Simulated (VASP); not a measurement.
All values below come from PBEsol GGA, VASP's PBE PAW potentials (set 64) (plane waves; VASP 6.6.1).

Gaps are without spin-orbit coupling.

**Question.** Order these relaxed crystals by band gap, smallest first: MnF2, P4_2/mnm (136); HgI2, Cmc2_1 (36); HgTe, P3_121 (152); Ga2O3, R-3c (167).

**Answer.** HgTe, P3_121 (152) (0.38 eV), HgI2, Cmc2_1 (36) (1.72 eV), MnF2, P4_2/mnm (136) (2.05 eV), Ga2O3, R-3c (167) (2.67 eV)
